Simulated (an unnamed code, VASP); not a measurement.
# Cross-check of SiMo16 (Si/Mo(110)) between VASP and the unnamed code, part 3 of 3

One calculation is typed for both programs; each brings its own data sets. How far apart do they land? Of the first pair: The cell is taken from a series of runs on this material, whose earlier steps may have relaxed, scaled, displaced or heated it; both programs get it as it stands.

VASP 6.6.1 and the unnamed code.

So far. Step 4 (Comparison): The forces differ by 9.7 meV/Å r.m.s., which is 4.8 % of the r.m.s. force of 0.202 eV/Å (both taken over all components). Where the cell holds vacuum, a pressure given here is an average over it and none of the material.

### 6. VASP: single point, PBE, start cell, pair 2

Level of this step: PBE; plane waves and PAW (Mo_sv, Si) (VASP).

The same cell, functional, mesh and smearing now go to VASP, with its own data sets.

Input file INCAR:

```
SYSTEM = SiMo16
PREC = Accurate
ENCUT = 400
EDIFF = 1E-06
NELM = 120
ISMEAR = -1
SIGMA = 0.1
LREAL = .FALSE.
ALGO = Normal
GGA = PE
NBANDS = 141
LASPH = .TRUE.
LORBIT = 11
LWAVE = .FALSE.
LCHARG = .FALSE.
ISIF = 2
LDIPOL = .TRUE.
IDIPOL = 3
DIPOL = 0.5 0.5 0.466
LVHAR = .TRUE.
GGA_COMPAT = .FALSE.
NELMDL = -8
KPAR = 4
```

Input file POSCAR:

```
SiMo16
1.0
    4.4547727215     -3.1500000000      0.0000000000
    4.4547727215      3.1500000000      0.0000000000
    0.0000000000      0.0000000000     24.9759945711
Mo Si
16 1
Direct
    0.0000000000      0.0000000000      0.3203075648
    0.2499999844      0.2499999844      0.4094886380
    0.0000000000      0.0000000000      0.4986697513
    0.2499999844      0.2499999844      0.5878508244
    0.0000000000      0.5000000000      0.3203075648
    0.2500000000      0.7500000000      0.4094886380
    0.0000000000      0.5000000000      0.4986697513
    0.2500000000      0.7500000000      0.5878508244
    0.5000000000      0.0000000000      0.3203075648
    0.7500000000      0.2500000000      0.4094886380
    0.5000000000      0.0000000000      0.4986697513
    0.7500000000      0.2500000000      0.5878508244
    0.5000000000      0.5000000000      0.3203075648
    0.7500000156      0.7500000156      0.4094886380
    0.5000000000      0.5000000000      0.4986697513
    0.7500000156      0.7500000156      0.5878508244
    0.0000000000      0.0000000000      0.6796924524
```

Input file KPOINTS:

```
Automatic mesh
0
Gamma
6 6 1
0 0 0
```

Potentials, in the order of the species: Mo_sv and Si (PBE family, release 64).

Launch:

```
mpirun -np 4 vasp_std
```

Numbers of over 12 decimals in the logs are rounded to 6 here.

The program printed:

```text
[banner, memory and clock lines left out]
running    4 mpi-ranks, on    1 nodes
[...]
[... a notice as in an earlier step ...]

 LDA part: xc-table for (Slater+PW92), standard interpolation
 POSCAR, INCAR and KPOINTS ok, starting setup
[...]
entering main loop
       N       E                     dE             d eps       ncg     rms          rms(c)
DAV:   1     0.205313619413E+04    0.20531E+04   -0.13218E+05  4962   0.121E+03
DAV:   2    -0.976655701470E+02   -0.21508E+04   -0.20849E+04  4171   0.405E+02
DAV:   3    -0.179660686935E+03   -0.81995E+02   -0.78216E+02  4892   0.656E+01
DAV:   4    -0.183047419559E+03   -0.33867E+01   -0.33000E+01  4796   0.977E+00
[...]
DAV:  38    -0.170675882624E+03   -0.61117E-05   -0.22924E-07  2420   0.762E-04    0.151E-03
DAV:  39    -0.170675886927E+03   -0.43031E-05   -0.25143E-07  2580   0.818E-04    0.101E-03
DAV:  40    -0.170675887706E+03   -0.77865E-06   -0.51317E-08  2172   0.559E-04
   1 F= -.17067589E+03 E0= -.17044479E+03  d E =-.462191E+00
```

OUTCAR, selected parts (step 6):

```text
  Total      -14.3733343    -14.2731320    -14.0042423      0.0000000      0.0000000      0.0000000
  in kB      -32.8533164    -32.6242827    -32.0096780      0.0000000      0.0000000      0.0000000
  external PRESSURE =     -32.4957591 kB  Pullay stress =       0.0000000 kB

 POSITION                                       TOTAL-FORCE (eV/Angst)
 -----------------------------------------------------------------------------------
      0.00000      0.00000      8.00000         0.000000      0.000000      0.469950
      2.22739      0.00000     10.22739        -0.040112      0.000000     -0.646895
      0.00000      0.00000     12.45477         0.000000      0.000000      0.434377
      2.22739      0.00000     14.68216        -0.266988      0.000000      0.232876
      2.22739      1.57500      8.00000         0.000000      0.000000      0.518523
      4.45477      1.57500     10.22739         0.000000     -0.015851     -0.577667
      2.22739      1.57500     12.45477         0.000000      0.000000      0.516558
      4.45477      1.57500     14.68216         0.000000     -0.126420      0.479485
      2.22739     -1.57500      8.00000         0.000000      0.000000      0.518523
      4.45477     -1.57500     10.22739         0.000000      0.015851     -0.577667
      2.22739     -1.57500     12.45477         0.000000      0.000000      0.516558
      4.45477     -1.57500     14.68216         0.000000      0.126420      0.479485
      4.45477      0.00000      8.00000         0.000000      0.000000      0.453004
      6.68216      0.00000     10.22739         0.040112      0.000000     -0.646895
[...]
-----------------------------------------------------------------------------------
    total drift:                                0.000000      0.000000     -0.000369

  FREE ENERGIE OF THE ION-ELECTRON SYSTEM (eV)
  ---------------------------------------------------
  free  energy   TOTEN  =      -170.6758877057 eV

  energy  without entropy=     -170.2136964087  energy(sigma->0) =     -170.44479206

[... 2 parts as in an earlier step ...]

[... 1 further part left out ...]
[key lines of the parts left out:]
E-fermi :   1.7679
```

### 7. Side by side

Forces on 9 of the 17 atoms, those with the largest forces and the largest differences (eV/Å; atoms numbered as in POSCAR):

```tsv
atom	unnamed code x, y, z	VASP x, y, z
Mo1	0.000, 0.000, 0.494	0.000, 0.000, 0.470
Mo2	-0.040, 0.000, -0.643	-0.040, 0.000, -0.647
Mo5	0.000, 0.000, 0.542	0.000, 0.000, 0.519
Mo6	0.000, -0.016, -0.574	0.000, -0.016, -0.578
Mo9	0.000, 0.000, 0.542	0.000, 0.000, 0.519
Mo10	0.000, 0.016, -0.574	0.000, 0.016, -0.578
Mo13	0.000, 0.000, 0.477	0.000, 0.000, 0.453
Mo14	0.040, 0.000, -0.643	0.040, 0.000, -0.647
Si17	0.000, 0.000, -2.720	0.000, 0.000, -2.708
```

The forces differ by 9.3 meV/Å r.m.s., which is 2.0 % of the r.m.s. force of 0.472 eV/Å (both taken over all components). Where the cell holds vacuum, a pressure given here is an average over it and none of the material.

### 8. The unnamed code: relaxation, PBE

This run makes the geometry at which the two programs are then compared.

The structure compared here is the end of the unnamed-code relaxation.

This is the run of step 5 again, met here at its other cell.

### 9. VASP: single point, PBE, relaxed atoms in a fixed cell, pair 3

The same cell, functional, mesh and smearing now go to VASP, with its own data sets.

INCAR is that of step 6.

Input file POSCAR:

```
SiMo16
1.0
    4.4547727215     -3.1500000000      0.0000000000
    4.4547727215      3.1500000000      0.0000000000
    0.0000000000      0.0000000000     24.9759945711
Mo Si
16 1
Direct
    0.0000000000      0.0000000000      0.3203075648
    0.2500000000      0.2500000000      0.4094886525
    0.0000000000      0.0000000000      0.4993665527
    0.2454840793      0.2454840793      0.5883095491
    0.0000000000      0.5000000000      0.3203075648
    0.2500000000      0.7500000000      0.4094886525
    0.0000000000      0.5000000000      0.4998989289
    0.2601760836      0.7398239164      0.5855974198
    0.5000000000      0.0000000000      0.3203075648
    0.7500000000      0.2500000000      0.4094886525
    0.5000000000      0.0000000000      0.4998989289
    0.7398239164      0.2601760836      0.5855974198
    0.5000000000      0.5000000000      0.3203075648
    0.7500000000      0.7500000000      0.4094886525
    0.5000000000      0.5000000000      0.4984800758
    0.7545159207      0.7545159207      0.5883095491
    0.0000000000      0.0000000000      0.6578382959
```

KPOINTS is that of step 6.

Launch:

```
mpirun -np 4 vasp_std
```

The program printed:

```text
[... set-up lines as in an earlier step ...]
 entering main loop
       N       E                     dE             d eps       ncg     rms          rms(c)
[... 42 cycles as in an earlier step ...]
   1 F= -.17158556E+03 E0= -.17137386E+03  d E =-.423407E+00
```

Parts of OUTCAR (step 9):

```text
[... 6 parts as in an earlier step ...]

[... 1 further part left out ...]
[key lines of the parts left out:]
E-fermi :   1.7655
```

### 10. Differences

Both answers:

```tsv
quantity	unnamed code	VASP	difference
work function, lower of the two faces (eV)	4.63	4.63	0.00
work function, higher of the two faces (eV)	4.93	4.93	0.00
```

Forces on 8 of the 17 atoms, those with the largest forces and the largest differences (eV/Å; atoms numbered as in POSCAR):

```tsv
atom	unnamed code x, y, z	VASP x, y, z
Mo2	-0.066, 0.000, -0.536	-0.066, 0.000, -0.538
Mo5	0.000, 0.000, 0.553	0.000, 0.000, 0.529
Mo6	0.000, -0.012, -0.501	0.000, -0.012, -0.504
Mo9	0.000, 0.000, 0.553	0.000, 0.000, 0.529
Mo10	0.000, 0.012, -0.501	0.000, 0.012, -0.504
Mo13	0.000, 0.000, 0.505	0.000, 0.000, 0.480
Mo14	0.066, 0.000, -0.536	0.066, 0.000, -0.538
Si17	0.000, 0.000, 0.004	0.000, 0.000, 0.028
```

The forces differ by 9.7 meV/Å r.m.s., which is 4.8 % of the r.m.s. force of 0.202 eV/Å (both taken over all components). Where the cell holds vacuum, a pressure given here is an average over it and none of the material.

### 11. What came out

```
r.m.s. force difference (single point, PBE, pair 1)                                : 4.8 % of the r.m.s. force
r.m.s. force difference (single point, PBE, start cell, pair 2)                    : 2.0 % of the r.m.s. force
r.m.s. force difference (single point, PBE, relaxed atoms in a fixed cell, pair 3) : 4.8 % of the r.m.s. force
```

What this shows: The r.m.s. force difference is 4.8 % of the r.m.s. force (single point, PBE, pair 1), beyond the 3 % picked in this series as the mark of a large difference. Pairs 1 and 3 hold one cell, so they aren't independent. How closely two codes agree says nothing of how well the functional describes the real material.

[Lines on the potential files, build, host, timing and source positions are cut from VASP's logs without a mark.]

[Logs are printed without paths, hosts, clocks, repeated set-up lines and the standing remarks that a program may print on its own settings, such as how far it seeks lower states.]

[Hosts, paths, dates, database ids (printed as entryN), source tags and the programs' standing remarks are cut or masked in the printed files.]

[VASP runs that did not converge can be left out without a line of their own.]
